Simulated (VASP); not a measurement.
The cell holds one RuAl (CsCl type) (110) slab, with vacuum along c, ions free to move until forces fall under 0.03 eV/Å, no reconstruction beyond this cell, dipole correction on.

```xyz
10
Lattice="3.0039 0.0000 0.0000 0.0000 4.2481 0.0000 0.0000 0.0000 25.6898" Properties=species:S:1:pos:R:3 pbc="T T T"
Al     1.5019     0.0000     8.6380
Al     1.5019     2.1241    10.7251
Al     1.5019     0.0000    12.8449
Al     1.5019     2.1241    14.9647
Al     1.5019     4.2481    17.0519
Ru     0.0000     2.1241     8.6253
Ru     3.0039     0.0000    10.7485
Ru     0.0000     2.1241    12.8449
Ru     0.0000     4.2481    14.9413
Ru     0.0000     2.1241    17.0646
```

Method: PBE GGA, VASP's PBE PAW potentials (set 64) (plane waves; VASP). Numerical set-up: 400 eV cut-off, 9×7×1 Γ-centred mesh, first-order Methfessel-Paxton smearing of 0.10 eV, potentials Al Ru_pv.

Slab and bulk use different k-meshes, so the surface energy is good to a few per cent at best.

Problem. Predict its surface energy, work function, band gap (on the k-mesh).

Solution. 
* **surface energy**: 2.22 J/m^2
* **work function**: 4.70 eV
* **band gap (on the k-mesh)**: none (metal, semimetal or under 0.01 eV)

The cell is a thin slab with vacuum, built from RuAl (CsCl type): (110) face.
